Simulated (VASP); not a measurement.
The input files of a VASP run:

**INCAR**
```
ALGO  =  Normal
EDIFF  =  1E-7
ENCUT  =  480
GGA  =  PE
ISIF  =  2
ISMEAR  =  1
LASPH  =  .TRUE.
LCHARG  =  .FALSE.
LMAXMIX  =  4
LREAL  =  .FALSE.
LWAVE  =  .FALSE.
NELM  =  100
PREC  =  Accurate
SIGMA  =  0.1
SYSTEM  =  Ag
```

### POSCAR
```
Ag
1.0
  0.0000000000   2.1016345634   2.1016345634
  2.0705759246   0.0000000000   2.1016345634
  2.0705759246   2.1016345634   0.0000000000
Ag
1
Direct
  0.0000000000   0.0000000000   0.0000000000
```

File KPOINTS:
```
kpoints
0
Gamma
14 14 14
0 0 0
```

POTCAR, in this order: Ag (PBE.64 set). Program: vasp_std.

Problem. Write an equivalent input for the unnamed code.

Solution. One equivalent input (not run):
Unnamed-code input:
```yaml
crystal:
  lattice:
    - [0.0000000, 2.1016346, 2.1016346]
    - [2.0705759, 0.0000000, 2.1016346]
    - [2.0705759, 2.1016346, 0.0000000]
  atoms:
    - { symbol: Ag, position: [0.0000000, 0.0000000, 0.0000000] }
kpoints:
  mp_grid: { grid: [14, 14, 14] }
hamiltonian:
  xc: pbe
  pseudopotentials: { kind: paw }
scf:
  occupations: { method: methfessel_paxton, width: 0.1 }
  max_iter: 100
output: { forces: true, stress: true, eigenvalues: true }
```
What does not carry over: each code has its own PAW files, so the cut-off isn't converted (ENCUT is set for VASP's; basis.ecutwfc is left out, and the unnamed code then takes the one that its files recommend); the unnamed code stops its SCF on the density residual and VASP on the energy change (EDIFF).

The compound is Ag in the fcc structure. This cell was strained or had an atom moved on purpose.
